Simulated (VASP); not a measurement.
# Al6Si4SnTe2Au (a cell with a defect) in VASP: a series of runs

Runs on Al6Si4SnTe2Au (a cell with a defect). Level: PBE. Tasks: single point.

Program: VASP 6.6.1. These are calculated values, not measurements. Logs are shortened: lines on timing, memory, paths and dates and some standing lists are left out, and cuts for length are marked.

### Step 1. The structure

The cell holds a defect, 14 atoms: a = 4.281 Å, b = 4.429 Å, c = 16.942 Å, α = 94.76°, β = 95.34°, γ = 56.29°.

The cell was built by a generator and needn't be a form met in nature.

### Step 2. Single point, PBE

Input file INCAR:

```
  PREC = Accurate
  ENCUT = 520
  EDIFF = 1E-6
  ISMEAR = -1
  SIGMA = 0.05
  LREAL = F
  LASPH = T
  NELM = 100
  ALGO = Fast
  ISIF = 2
  LWAVE = F
  LCHARG = F
  GGA = PE
  NBANDS = 48
```

Input file KPOINTS:

```
regular mesh
0
Gamma
  4 4 1
```

Input file POSCAR:

```
Al6Si4SnTe2Au
1.0
    1.9791280000      3.7945950000      0.0825590000
   -2.1303540000      3.8819050000      0.1098760000
   -0.0594060000     -2.1122140000     16.8096530000
Au Te Si Al Sn
1 2 4 6 1
Direct
    0.0172649228      0.0179213946      0.0062212167
    0.5019466351      0.4305521146      0.3099892332
    0.5730913754      0.5750092861      0.7004655259
    0.1805899835      0.0541076181      0.3968170279
    0.8518918955      0.8496965520      0.6035359206
    0.7692202386      0.7646318367      0.2048752737
    0.2150961752      0.2657433310      0.7942042028
    0.6994004577      0.6304506932      0.0406503214
    0.2184376549      0.3239677881      0.9327173334
    0.8076790614      0.8342597548      0.4460263219
    0.1728974786      0.2049874530      0.5593778501
    0.0880435992      0.0328867363      0.1586567400
    0.9674086998      0.9062090135      0.8589813891
    0.3581119514      0.3905406448      0.0937374252
```

Potentials or basis: VASP PAW PBE potentials, release 64 (Au, Te, Si, Al, Sn_d).

On the command line:

```sh
$ cat potpaw_PBE.64/Au/POTCAR potpaw_PBE.64/Te/POTCAR potpaw_PBE.64/Si/POTCAR potpaw_PBE.64/Al/POTCAR potpaw_PBE.64/Sn_d/POTCAR > POTCAR
$ mpirun -np 1 vasp_std > vasp.out
```

OUTCAR:

```text
PREC = Accurate
   ENCUT = 520
   EDIFF = 1E-6
   ISMEAR = -1
   LREAL = F
   LASPH = T
   NELM = 100
   ISIF = 2
   GGA = PE

 ion  position               nearest neighbor table
   1  0.017  0.018  0.006-   8 2.31   9 2.43   8 2.47  13 2.52  12 2.57  14 2.80   8 2.84  14 2.84
                             9 2.89  14 2.99   9 3.07
   2  0.502  0.431  0.310-   4 2.68   4 2.76   6 2.99   6 3.06   6 3.07   4 3.19  10 3.26  12 3.39
                            10 3.40  12 3.45  10 3.47  14 3.66
   3  0.573  0.575  0.700-   7 2.71   5 2.81   7 2.95   5 2.99   5 3.11   7 3.14  11 3.29  11 3.39

   4  0.181  0.054  0.397-  10 2.38  10 2.51   2 2.68   2 2.76  11 2.78  10 2.97   2 3.19
   5  0.852  0.850  0.604-  11 2.47  11 2.49  10 2.66  11 2.78   3 2.81   3 2.99   3 3.11
   6  0.769  0.765  0.205-  12 2.46  12 2.53  12 2.80   8 2.82  14 2.89   2 2.99  14 3.03   2 3.06
                             2 3.07  14 3.39
   7  0.215  0.266  0.794-   9 2.34  13 2.60  13 2.69   3 2.71  13 2.84   3 2.95   3 3.14
   8  0.699  0.630  0.041-   1 2.31   1 2.47  14 2.49  14 2.50   9 2.67   6 2.82   1 2.84  14 2.93
                            12 3.02  12 3.04   9 3.20
   9  0.218  0.324  0.933-   7 2.34   1 2.43  13 2.56   8 2.67  14 2.76  13 2.78   1 2.89  13 3.01
                             1 3.07   8 3.20
  10  0.808  0.834  0.446-   4 2.38   4 2.51   5 2.66   4 2.97  11 3.04  11 3.06  11 3.26   2 3.26
                             2 3.40   2 3.47
  11  0.173  0.205  0.559-   5 2.47   5 2.49   5 2.78   4 2.78  10 3.04  10 3.06  10 3.26   3 3.29
                             3 3.39
  12  0.088  0.033  0.159-   6 2.46   6 2.53   1 2.57  14 2.59  14 2.76  14 2.76   6 2.80   8 3.02
                             8 3.04   2 3.39   2 3.45
  13  0.967  0.906  0.859-   1 2.52   9 2.56   7 2.60   7 2.69   9 2.78   7 2.84   9 3.01
  14  0.358  0.391  0.094-   8 2.49   8 2.50  12 2.59  12 2.76  12 2.76   9 2.76   1 2.80   1 2.84
                             6 2.89   8 2.93   1 2.99   6 3.03   6 3.39   2 3.66

  LATTYP: Found a triclinic cell.
 ALAT       =     4.1105001597
 B/A-ratio  =     1.7994297207
 C/A-ratio  =     4.4417058471
 COS(alpha) =     0.0019258190
 COS(beta)  =     0.2009428494
 COS(gamma) =     0.8549264032

  Lattice vectors:

 A1 = (  -4.1094820000,   0.0873100000,   0.0273170000)
 A2 = (  -6.2398360000,   3.9692150000,   0.1371930000)
 A3 = (  -3.8988500000,  -5.4769760000, -16.9747710000)

Analysis of symmetry for initial positions (statically):
=====================================================================
 Subroutine PRICEL returns:
[... 148 lines left out ...]
   EFERMI_NEDOS =   21; number of points for ismear=-14 and -15
   IALGO  =     68    algorithm
   IMIX   =      4    mixing-type and parameters
     AMIX     =   0.40;   BMIX     =  1.00
     AMIX_MAG =   1.60;   BMIX_MAG =  1.00
  volume/ion in A,a.u.               =      18.99       128.15
  Fermi-wavevector in a.u.,A,eV,Ry     =   1.054254  1.992251 15.122212  1.111451
  Thomas-Fermi vector in A             =   2.189407
   LORBIT       =      0    0 simple, 1 ext, 2 COOP (PROOUT), +10 PAW based schemes
   GGA     = PE    functional components
   LHFCALC =     F    Hartree Fock is set to
   AEXX    =    0.0000 exact exchange contribution
   IVDW    =     0    specifies the selected vdW correction
   LEPSILON=     F    determine dielectric tensor
   LRPA    =     F    only Hartree local field effects (RPA)
 non-spin polarized calculation
 RMM-DIIS sequential band-by-band and
  energy-cutoff  :      520.00
  volume of cell :      265.86
 maximum number of plane-waves:      7194
   NGX = 15   NGY = 17   NGZ = 63

 number of electron      70.9999995 magnetization

 Free energy of the ion-electron system (eV)
  ---------------------------------------------------
  ext. energy  EPLUGINS =         0.00000000
  ---------------------------------------------------
  free energy    TOTEN  =       -50.96788717 eV

  energy without entropy =      -50.92830295  energy(sigma->0) =      -50.94809506

 E-fermi :   8.3946     XC(G=0): -10.3144

 val. band max:        8.3653335017   @ k =   0.0000   0.2500   0.0000
 cond. band min:       8.4354805286   @ k =   0.0000   0.0000   0.0000
 fundamental gap:      0.0701470268
 Fermi energy:         8.3946220884

 k-point     1 :       0.0000    0.0000    0.0000
  band No.  band energies     occupation
      1     -13.8285      2.00000
      2     -13.8158      2.00000
      3     -13.7465      2.00000
      4     -13.7416      2.00000
      5     -13.7292      2.00000
      6      -5.1838      2.00000
[... 489 lines left out ...]
     46      12.6803      0.00000
     47      12.8357      0.00000
 [bands above 47 left out]

------------------------ aborting loop because EDIFF is reached ----------------------------------------

  FORCE on cell =-STRESS in cart. coord.  units (eV):
  Direction    XX          YY          ZZ          XY          YZ          ZX
  --------------------------------------------------------------------------------------
  -------------------------------------------------------------------------------------
  Total       21.8433514     19.7632998     23.6051762     -1.6222296     -2.8105242     -0.7206333
  in kB      131.6384154    119.1030358    142.2560086     -9.7763262    -16.9375542     -4.3428786
  external PRESSURE =     130.9991533 kB  Pullay stress =       0.0000000 kB

 VOLUME and BASIS-vectors are now :
 -----------------------------------------------------------------------------
  energy-cutoff  :      520.00
  volume of cell :      265.86
      direct lattice vectors                 reciprocal lattice vectors
     1.979128000  3.794595000  0.082559000     0.246319231  0.134674120  0.017792955
    -2.130354000  3.881905000  0.109876000    -0.240581736  0.125155357  0.014876149
    -0.059406000 -2.112214000 16.809653000     0.000362785 -0.001479515  0.059305002

 POSITION                                       TOTAL-FORCE (eV/Angst)
 -----------------------------------------------------------------------------------
     -0.00438      0.12194      0.10797         0.945577     -2.074764     -2.375605
      0.05777      2.92128      5.29956         0.091159     -0.366671      0.032960
     -0.13236      2.92725     11.88508        -0.029669     -0.329028     -0.037667
      0.21857      0.05714      6.69121        -1.009686     -0.178533      0.384140
     -0.16000      5.25623     10.30892        -0.183915      0.846280     -0.293910
     -0.11872      5.45437      3.59140         0.020474     -0.693477      0.538793
     -0.18761      0.17026     13.39725         0.477222      0.132074     -0.560602
      0.03870      5.01543      0.81033        -2.388484      1.925966     -0.565204
     -0.31326      0.11640     15.73229         0.786440      0.862142     -0.460621
     -0.20526      5.36123      7.65589         1.000541      0.307466      0.973255
     -0.12774      0.27029      9.43975         0.103362     -0.784943     -0.837379
      0.09476      0.12664      2.67785        -0.776180      1.067542      2.204685
     -0.06695      5.37439     14.61862        -0.885625      0.182900     -1.308508
     -0.12881      2.67694      1.64817         1.848784     -0.896953      2.305662
 -----------------------------------------------------------------------------------
    total drift:                                0.000615     -0.000125      0.000409

  FREE ENERGIE OF THE ION-ELECTRON SYSTEM (eV)
  ---------------------------------------------------
  free  energy   TOTEN  =       -50.9678871730 eV

  energy  without entropy=      -50.9283029468  energy(sigma->0) =      -50.94809506
```

Run time: 2.3 min. Hardware: 1 thread of AMD EPYC 9R45 (Zen 5), shared host; peak memory 0.43 GiB.

Results:

| Item | Value |
| --- | --- |
| Free energy | -50.9679 eV |
| Pressure | 13.1 GPa |
| Largest force | 3.293 eV/Å |
| Band gap on the k mesh | none (metal or under the smearing width) |

Forces in eV/Å, atoms in the order of the input:
```
Au   0.946 -2.075 -2.376
Te   0.091 -0.367  0.033
Te  -0.030 -0.329 -0.038
Si  -1.010 -0.179  0.384
Si  -0.184  0.846 -0.294
Si   0.020 -0.693  0.539
Si   0.477  0.132 -0.561
Al  -2.388  1.926 -0.565
Al   0.786  0.862 -0.461
Al   1.001  0.307  0.973
Al   0.103 -0.785 -0.837
Al  -0.776  1.068  2.205
Al  -0.886  0.183 -1.309
Sn   1.849 -0.897  2.306
```

Levels at points of the mesh, in eV from the Fermi level:
```
           k point  band 32  band 33  band 34  band 35  band 36  band 37  band 38  band 39  band 40  band 41
(0.00, 0.00, 0.00)    -0.91    -0.64    -0.47    -0.39    -0.26     0.04     0.15     0.38     0.56     0.84
(0.50, 0.00, 0.00)    -2.00    -1.73    -1.29    -0.78    -0.61    -0.29    -0.11     0.53     0.62     1.20
(0.00, 0.50, 0.00)    -1.66    -1.40    -0.89    -0.70    -0.34     0.13     0.17     0.45     0.70     1.48
(0.50, 0.50, 0.00)    -1.55    -1.31    -1.20    -0.25    -0.10     0.59     0.81     0.97     1.38     1.84
```

Caveat: the k mesh is coarse (spacing up to 0.44 Å⁻¹), so the values aren't converged. The run has no spin-orbit coupling, so splittings on Au, Te are missing.

### Step 3. Single point, PBE

Input file INCAR:

```
SYSTEM = Al6Si4SnTe2Au
PREC = Accurate
ENCUT = 520
EDIFF = 1E-6
ISMEAR = -1
SIGMA = 0.05
LREAL = .False.
LASPH = .True.
NELM = 100
ALGO = Fast
ISIF = 2
LWAVE = .False.
LCHARG = .False.
GGA = PE
NBANDS = 48
```

Input file KPOINTS:

```
regular mesh
0
Gamma
  4 4 1
  0 0 0
```

Input file POSCAR:

```
Al6Si4SnTe2Au
1.0
    1.9791280000      3.7945950000      0.0825590000
   -2.1303540000      3.8819050000      0.1098760000
   -0.0594060000     -2.1122140000     16.8096530000
Au Te Si Al Sn
1 2 4 6 1
Direct
    0.0175097169      0.0143167629      0.0065346588
    0.5045691609      0.4302301023      0.3091528607
    0.5720907433      0.5773716452      0.7002796830
    0.1645158786      0.0700018372      0.3983316141
    0.8455701548      0.8558410877      0.6030213222
    0.7735895791      0.7563323747      0.2066474211
    0.2130257530      0.2627171358      0.7930803508
    0.6921636075      0.6562334049      0.0379409000
    0.2153144297      0.3266563435      0.9307674087
    0.8095319506      0.8330982400      0.4473316225
    0.1764011508      0.1997521807      0.5582028687
    0.0925249200      0.0366503861      0.1632892861
    0.9575181306      0.9042817818      0.8580889442
    0.3609829392      0.3872149475      0.0944774993
```

Potentials or basis: VASP PAW PBE potentials, release 64 (Au, Te, Si, Al, Sn_d).

On the command line:

```sh
$ cat potpaw_PBE.64/Au/POTCAR potpaw_PBE.64/Te/POTCAR potpaw_PBE.64/Si/POTCAR potpaw_PBE.64/Al/POTCAR potpaw_PBE.64/Sn_d/POTCAR > POTCAR
$ mpirun -np 1 vasp_std > vasp.out
```

It took 2.3 min on 1 thread of AMD EPYC 9R45 (Zen 5), shared host; peak memory 0.42 GiB.

It converged, with:

```yaml
Free_energy: -51.6319 eV
Pressure: 11.8 GPa
Largest_force: 2.538 eV/Å
Band_gap_on_the_k_mesh: none (metal or under the smearing width)
```

Forces on the atoms (eV/Å):
```
Au   0.010 -1.502 -2.019
Te  -0.015 -0.388  0.285
Te  -0.056 -0.419 -0.123
Si  -0.636  0.069  0.381
Si   0.144  0.854 -0.201
Si   0.030 -0.552  0.395
Si   0.489  0.109 -0.605
Al  -1.223  1.063 -0.562
Al   0.886  0.521 -0.065
Al   0.799  0.047  0.738
Al  -0.258 -0.757 -0.757
Al  -0.686  0.763  1.685
Al  -0.981  0.410 -1.191
Sn   1.497 -0.217  2.038
```

Stress tensor (GPa, compression positive):
```
11.88 -0.43  0.23
-0.43 10.12 -1.74
 0.23 -1.74 13.39
```

Levels at points of the mesh, in eV from the Fermi level:
```
           k point  band 32  band 33  band 34  band 35  band 36  band 37  band 38  band 39  band 40  band 41
(0.00, 0.00, 0.00)    -0.90    -0.63    -0.52    -0.41    -0.24     0.06     0.13     0.33     0.47     0.87
(0.50, 0.00, 0.00)    -1.99    -1.74    -1.34    -0.76    -0.62    -0.27    -0.13     0.48     0.56     1.22
(0.00, 0.50, 0.00)    -1.68    -1.45    -0.90    -0.71    -0.32     0.13     0.14     0.40     0.63     1.52
(0.50, 0.50, 0.00)    -1.61    -1.39    -1.17    -0.30    -0.08     0.51     0.76     0.99     1.38     1.78
```

Caveat: the k mesh is coarse (spacing up to 0.44 Å⁻¹), so the values aren't converged. Spin-orbit coupling is left out, which matters for the levels of Au, Te.

### Step 4. Single point, PBE

Input file INCAR:

```
PREC = Accurate
ENCUT = 520
EDIFF = 1E-6
ISMEAR = -1
SIGMA = 0.05
LREAL = False
LASPH = True
NELM = 100
ALGO = Fast
ISIF = 2
LWAVE = False
LCHARG = False
GGA = PE
NBANDS = 48
```

Input file KPOINTS:

```
regular mesh
0
Gamma
  4 4 1
```

Input file POSCAR:

```
Al6Si4SnTe2Au
1.0
    1.9791280000      3.7945950000      0.0825590000
   -2.1303540000      3.8819050000      0.1098760000
   -0.0594060000     -2.1122140000     16.8096530000
Au Te Si Al Sn
1 2 4 6 1
Direct
    0.0176191212      0.0104361383      0.0064105846
    0.5069604396      0.4298650311      0.3083512196
    0.5709119737      0.5791658604      0.6999388179
    0.1505215606      0.0861093237      0.4002641662
    0.8410924485      0.8640845246      0.6021393837
    0.7751643887      0.7456410018      0.2085354262
    0.2107797123      0.2593299191      0.7912752930
    0.6826571417      0.6837146551      0.0351246202
    0.2180003965      0.3244486628      0.9290001396
    0.8103252069      0.8332184856      0.4487925864
    0.1776692932      0.1950886928      0.5565817590
    0.0937583834      0.0456575695      0.1693272747
    0.9472469302      0.9053759846      0.8564719420
    0.3651736183      0.3821875236      0.0953878938
```

On the command line:

```sh
$ cat potpaw_PBE.64/Au/POTCAR potpaw_PBE.64/Te/POTCAR potpaw_PBE.64/Si/POTCAR potpaw_PBE.64/Al/POTCAR potpaw_PBE.64/Sn_d/POTCAR > POTCAR
$ mpirun -np 1 vasp_std > vasp.out
```

Run time: 2.4 min. Hardware: 1 thread of AMD EPYC 9R45 (Zen 5), shared host; peak memory 0.42 GiB.

Results (log left out):

```
Free energy            : -52.1682 eV
Pressure               : 10.7 GPa
Largest force          : 2.164 eV/Å
Band gap on the k mesh : none (metal or under the smearing width)
```

Forces on the atoms (eV/Å):
```
Au  -0.689 -1.052 -1.761
Te  -0.085 -0.429  0.545
Te  -0.089 -0.498 -0.262
Si  -0.380  0.220  0.282
Si   0.385  0.814 -0.051
Si   0.035 -0.269  0.205
Si   0.468  0.103 -0.517
Al  -0.061  0.401 -0.489
Al   0.838  0.328  0.156
Al   0.677 -0.092  0.507
Al  -0.542 -0.692 -0.594
Al  -0.475  0.301  1.131
Al  -0.927  0.519 -1.021
Sn   0.845  0.347  1.869
```

Stress tensor (GPa, compression positive):
```
10.75  0.11  0.75
 0.11  8.78 -1.57
 0.75 -1.57 12.64
```

Levels at points of the mesh, in eV from the Fermi level:
```csv
k point,band 33,band 34,band 35,band 36,band 37,band 38,band 39,band 40
"(0.00, 0.00, 0.00)",-0.67,-0.57,-0.41,-0.20,0.06,0.11,0.27,0.40
"(0.50, 0.00, 0.00)",-1.76,-1.39,-0.77,-0.58,-0.25,-0.14,0.41,0.48
"(0.00, 0.50, 0.00)",-1.50,-0.92,-0.74,-0.29,0.10,0.14,0.34,0.55
"(0.50, 0.50, 0.00)",-1.53,-1.11,-0.37,-0.05,0.43,0.70,1.01,1.41
```

Caveat: the k mesh is coarse (spacing up to 0.44 Å⁻¹), so the values aren't converged.
